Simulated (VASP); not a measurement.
These are PBE GGA, VASP's PBE PAW potentials (set 64) (plane waves; VASP) values and carry that method's errors.

VASP ran on this input.

### INCAR
```
! general
SYSTEM  = Sn
PREC    = Accurate
ENCUT   = 480   ! plane-wave cut-off (eV)
LREAL   = .FALSE.   ! projection in real space or not
LASPH   = .TRUE.

! electronic loop
EDIFF   = 1E-7   ! SCF stop (eV)
NELM    = 100
ALGO    = Normal   ! blocked Davidson
LMAXMIX = 4

! smearing
ISMEAR  = 1
SIGMA   = 0.1   ! width (eV)

! functional
GGA     = PE   ! PBE

! ions
ISIF    = 2   ! forces and stress, cell fixed

! output
LWAVE   = .FALSE.
LCHARG  = .FALSE.
```

File KPOINTS:
```
K-points
0
Gamma
 12 12 12
0 0 0
```

### POSCAR
```
Sn
1
   -2.9631240771     2.9631240771     1.6138802969
    2.9631240771    -2.9631240771     1.6138802969
    2.9631240771     2.9631240771    -1.6138802969
Sn
2
Direct
  0.2500000000   0.7500000000   0.5000000000
  1.0337481649   0.0000000000   1.0337481649
```

POTCAR, in this order: Sn_d (PBE.64 set). Program: vasp_std.

The run wrote:

OSZICAR:
```
       N       E                     dE             d eps       ncg     rms          rms(c)
DAV:   1     0.194576519256E+03    0.19458E+03   -0.14172E+04 17158   0.233E+03
DAV:   2     0.960048703051E+01   -0.18498E+03   -0.18296E+03 17152   0.430E+02
DAV:   3    -0.705688130865E+01   -0.16657E+02   -0.16503E+02 19684   0.135E+02
DAV:   4    -0.754545353990E+01   -0.48857E+00   -0.48716E+00 19568   0.255E+01
DAV:   5    -0.756369903739E+01   -0.18245E-01   -0.18245E-01 22664   0.452E+00    0.227E+00
DAV:   6    -0.754770705723E+01    0.15992E-01   -0.34539E-02 22304   0.284E+00    0.127E+00
DAV:   7    -0.754393920048E+01    0.37679E-02   -0.23163E-02 22178   0.224E+00    0.164E-01
DAV:   8    -0.754392477218E+01    0.14428E-04   -0.26059E-03 19008   0.737E-01    0.323E-02
DAV:   9    -0.754393496980E+01   -0.10198E-04   -0.88685E-05 21582   0.100E-01    0.155E-02
DAV:  10    -0.754393451718E+01    0.45262E-06   -0.91450E-06 20642   0.402E-02    0.349E-03
DAV:  11    -0.754393456467E+01   -0.47489E-07   -0.74825E-07 18626   0.115E-02
   1 F= -.75439346E+01 E0= -.75438016E+01  d E =-.398989E-03
```

### OUTCAR
```
------------------------ aborting loop because EDIFF is reached ----------------------------------------
  FORCE on cell =-STRESS in cart. coord.  units (eV):
  Direction    XX          YY          ZZ          XY          YZ          ZX
  --------------------------------------------------------------------------------------
  Total       -0.1501849      0.8674712      0.1245334      0.0000000     -0.4062044      0.0000000
  in kB       -4.2452759     24.5208008      3.5201857      0.0000000    -11.4821753      0.0000000
  external PRESSURE =       7.9319035 kB  Pullay stress =       0.0000000 kB
  volume of cell :       56.68
      direct lattice vectors                 reciprocal lattice vectors
    -2.963124077  2.963124077  1.613880297     0.000000000  0.168740825  0.309812321
     2.963124077 -2.963124077  1.613880297     0.168740825  0.000000000  0.309812321
     2.963124077  2.963124077 -1.613880297     0.168740825  0.168740825  0.000000000
 POSITION                                       TOTAL-FORCE (eV/Angst)
 -----------------------------------------------------------------------------------
      2.96312      0.00000      0.80694         0.000000      0.711643     -0.119273
      0.00000      0.20000      0.00000         0.000000     -0.711643      0.119273
 -----------------------------------------------------------------------------------
    total drift:                               -0.000000     -0.000109     -0.000001
  FREE ENERGIE OF THE ION-ELECTRON SYSTEM (eV)
  ---------------------------------------------------
  free  energy   TOTEN  =        -7.5439345647 eV

  energy  without entropy=       -7.5435355761  energy(sigma->0) =       -7.54380157
```
(Selected blocks of OUTCAR.)

The compound is Sn in the beta structure. This cell was strained or had an atom moved on purpose.
